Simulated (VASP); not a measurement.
Data:

```xyz
8
Lattice="4.5043 0.0000 0.0000 0.0000 4.5043 0.0000 0.0000 0.0000 27.8591" Properties=species:S:1:pos:R:3 pbc="T T T"
Sn     0.0000     2.2522     9.1520
Sn     2.2522     0.0000    12.3370
Sn     0.0000     2.2522    15.5221
Sn     2.2522     0.0000    18.7072
Te     0.0000     2.2522    12.3370
Te     2.2522     0.0000     9.1520
Te     0.0000     2.2522    18.7072
Te     2.2522     0.0000    15.5221
```

Method: r2SCAN meta-GGA, VASP's PBE PAW potentials (set 64) (plane waves; VASP). Settings: PREC = Normal, EDIFF = 1E-5, 400 eV cut-off, 5×5×1 Γ-centred mesh, Gaussian smearing of 0.050 eV, potentials Sn_d Te.

**Question.** The ions are relaxed in the fixed cell, with the starting tetragonal symmetry kept. Predict the relaxed structure.

**Answer.** 
```xyz
8
Lattice="4.5043 0.0000 0.0000 0.0000 4.5043 0.0000 0.0000 0.0000 27.8591" Properties=species:S:1:pos:R:3 pbc="T T T"
Sn     0.0000     2.2522     9.3255
Sn     2.2522     0.0000    12.1166
Sn     0.0000     2.2522    15.7426
Sn     2.2522     0.0000    18.5336
Te     0.0000     2.2522    12.2721
Te     2.2522     0.0000     9.1431
Te     0.0000     2.2522    18.7160
Te     2.2522     0.0000    15.5870
```

**Question.** How much energy does the relaxation gain?

**Answer.** The energy (σ→0) changes by -39.3 meV/atom, in 14 ionic steps.

| step | E(σ→0) (eV) | max force (eV/Å) | pressure (GPa) | volume (Å³) |
|---|---|---|---|---|
| 1 | -201.9899 | 0.424 | 0.17 | 565.24 |
| 2 | -202.1119 | 0.450 | -0.39 | 565.24 |
| 3 | -202.2325 | 0.335 | -0.14 | 565.24 |
| 4 | -202.1929 | 0.802 | 0.77 | 565.24 |
| 5 | -202.2737 | 0.252 | 0.10 | 565.24 |
| 6 | -202.2762 | 0.225 | 0.20 | 565.24 |
| 7 | -202.2905 | 0.108 | 0.25 | 565.24 |
| 8 | -202.2923 | 0.133 | 0.28 | 565.24 |
| 9 | -202.2970 | 0.101 | 0.24 | 565.24 |
| 10 | -202.3009 | 0.065 | 0.20 | 565.24 |
| 11 | -202.3029 | 0.087 | 0.13 | 565.24 |
| 12 | -202.3031 | 0.089 | 0.15 | 565.24 |
| 13 | -202.3046 | 0.035 | 0.19 | 565.24 |
| 14 | -202.3047 | 0.026 | 0.18 | 565.24 |

The cell is a thin slab with vacuum, built from SnTe (rock salt, which distorts at low temperature): (100) face. The symmetry lets the atoms move only along the surface normal, so an in-plane polar distortion, which could lower the energy further, was not tried. At least one electronic cycle during the run stopped before it converged, so energies and forces along the path are less certain than their digits suggest.
